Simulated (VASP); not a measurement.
GaP (zinc blende) is relaxed at rising pressure, each step from the one before. Symmetry mostly holds the structure type, and other phases were not tried, though real GaP leaves zinc blende for a denser phase before the highest pressures here. The mesh follows the cell, and a change of mesh leaves a small step in the series.

Here is the system:

```xyz
2
Lattice="0.0000 2.7195 2.7195 2.7195 0.0000 2.7195 2.7195 2.7195 0.0000" Properties=species:S:1:pos:R:3 pbc="T T T"
Ga     0.0000     0.0000     0.0000
P      1.3597     1.3597     1.3597
```

Computed with PBEsol GGA, VASP's PBE PAW potentials (set 64) (plane waves; VASP). Numerical set-up: 500 eV cut-off, 8×8×8 Γ-centred mesh, Gaussian smearing of 0.050 eV, potentials Ga_d P.

```tsv
P (GPa)	V (Å³/atom)	H − H(0) (eV/atom)	space group	k-mesh
0	20.11	0.000	F-43m	8×8×8
5	19.07	0.610	F-43m	9×9×9
10	18.27	1.192	F-43m	9×9×9
20	___	___	F-43m	9×9×9
30	16.13	3.326	F-43m	9×9×9
45	___	___	F-43m	9×9×9
```

**Question.** What belongs in the gaps?

**Answer.** 
- 45, V (Å³/atom): 15.10
- 45, H − H(0) (eV/atom): 4.785
- 20, V (Å³/atom): 17.04
- 20, H − H(0) (eV/atom): 2.292

The compound is GaP in the zinc blende structure.
